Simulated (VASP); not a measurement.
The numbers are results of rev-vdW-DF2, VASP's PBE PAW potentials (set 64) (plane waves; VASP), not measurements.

The input files of a VASP run:

### INCAR
```
AGGAC  =  0.0
ALGO  =  Normal
EDIFF  =  1E-7
ENCUT  =  520
GGA  =  MK
ISIF  =  2
ISMEAR  =  -5
LASPH  =  T
LCHARG  =  T
LEFG  =  T
LMAXMIX  =  4
LORBIT  =  11
LREAL  =  F
LUSE_VDW  =  T
LWAVE  =  F
NEDOS  =  601
NELM  =  100
PARAM1  =  0.1234568
PARAM2  =  0.7114
PREC  =  Accurate
SYSTEM  =  Mg3Sb2
ZAB_VDW  =  -1.8867
```

File POSCAR:
```
Mg3Sb2
1
    2.2881175715    -3.9631360480    -0.0000000000
    2.2881175715     3.9631360480    -0.0000000000
    0.0000000000    -0.0000000000     7.2385690066
Mg Sb
3 2
Direct
  0.0000000000   0.0000000000   0.0000000000
  0.3333330000   0.6666670000   0.6326457075
  0.6666670000   0.3333330000   0.3673542925
  0.3333330000   0.6666670000   0.2254545519
  0.6666670000   0.3333330000   0.7745454481
```

KPOINTS:
```
kpoints
0
Gamma
  6 6 4
```

POTCAR, in this order: Mg Sb (PBE.64 set). Program: vasp_std.

What VASP printed:

### OSZICAR
```
       N       E                     dE             d eps       ncg     rms          rms(c)
DAV:   1     0.543678154916E+02    0.54368E+02   -0.51077E+03   576   0.997E+02
DAV:   2    -0.432720773366E+01   -0.58695E+02   -0.54027E+02   704   0.135E+02
DAV:   3    -0.816506358949E+01   -0.38379E+01   -0.37503E+01   760   0.370E+01
DAV:   4    -0.825417990960E+01   -0.89116E-01   -0.88908E-01   688   0.549E+00
DAV:   5    -0.825550826359E+01   -0.13284E-02   -0.13281E-02   696   0.857E-01    0.420E+00
DAV:   6    -0.772168877383E+01    0.53382E+00   -0.80579E-01   616   0.420E+00    0.253E+00
DAV:   7    -0.762845665167E+01    0.93232E-01   -0.49363E-01   684   0.343E+00    0.105E+00
DAV:   8    -0.763011377481E+01   -0.16571E-02   -0.20569E-02   640   0.997E-01    0.501E-02
DAV:   9    -0.763007405155E+01    0.39723E-04   -0.62354E-04   692   0.188E-01    0.298E-02
DAV:  10    -0.763011171941E+01   -0.37668E-04   -0.83340E-05   664   0.658E-02    0.117E-02
DAV:  11    -0.763011781046E+01   -0.60911E-05   -0.12587E-05   636   0.244E-02    0.517E-03
DAV:  12    -0.763011783720E+01   -0.26737E-07   -0.29343E-06   704   0.973E-03    0.179E-03
DAV:  13    -0.763011789287E+01   -0.55666E-07   -0.25427E-07   620   0.340E-03
   1 F= -.76301179E+01 E0= -.76301179E+01  d E =0.000000E+00
```

OUTCAR:
```
------------------------ aborting loop because EDIFF is reached ----------------------------------------
  FORCE on cell =-STRESS in cart. coord.  units (eV):
  Direction    XX          YY          ZZ          XY          YZ          ZX
  --------------------------------------------------------------------------------------
  Total       -0.0148985     -0.0148985      0.0151585      0.0000000      0.0000000     -0.0000000
  in kB       -0.1818252     -0.1818253      0.1849975      0.0000000      0.0000000     -0.0000000
  external PRESSURE =      -0.0595510 kB  Pullay stress =       0.0000000 kB
  volume of cell :      131.28
      direct lattice vectors                 reciprocal lattice vectors
     2.288117571 -3.963136048  0.000000000     0.218520240 -0.126162714  0.000000000
     2.288117571  3.963136048  0.000000000     0.218520240  0.126162714  0.000000000
     0.000000000  0.000000000  7.238569007     0.000000000  0.000000000  0.138148852
 POSITION                                       TOTAL-FORCE (eV/Angst)
 -----------------------------------------------------------------------------------
      0.00000      0.00000      0.00000         0.000000      0.000000      0.000000
      2.28812      1.32105      4.57945        -0.000000      0.000000     -0.020255
      2.28812     -1.32105      2.65912         0.000000      0.000000      0.020255
      2.28812      1.32105      1.63197         0.000000     -0.000000     -0.011183
      2.28812     -1.32105      5.60660        -0.000000      0.000000      0.011183
 -----------------------------------------------------------------------------------
    total drift:                                0.000000      0.000000      0.000000
  FREE ENERGIE OF THE ION-ELECTRON SYSTEM (eV)
  ---------------------------------------------------
  free  energy   TOTEN  =        -7.6301178929 eV

  energy  without entropy=       -7.6301178929  energy(sigma->0) =       -7.63011789

 total charge

# of ion       s       p       d       tot
------------------------------------------
    1        0.153   0.099   0.019   0.271
    2        0.184   0.133   0.023   0.340
    3        0.184   0.133   0.023   0.340
    4        1.124   1.421   0.012   2.557
    5        1.124   1.421   0.012   2.557
--------------------------------------------------
tot          2.769   3.207   0.088   6.064

 Electric field gradients after diagonalization (V/A^2)
 (convention: |V_zz| > |V_xx| > |V_yy|)
----------------------------------------------------------------------
 ion       V_xx      V_yy      V_zz     asymmetry (V_yy - V_xx)/ V_zz
----------------------------------------------------------------------
   1      -0.732    -0.732     1.464       0.000
   2      -0.673    -0.672     1.345       0.000
   3      -0.673    -0.672     1.345       0.000
   4     -20.046   -20.046    40.092       0.000
   5     -20.046   -20.046    40.092       0.000
```
(Selected blocks of OUTCAR.)

The compound is Mg3Sb2 in the a-la2o3 structure. It was relaxed first.
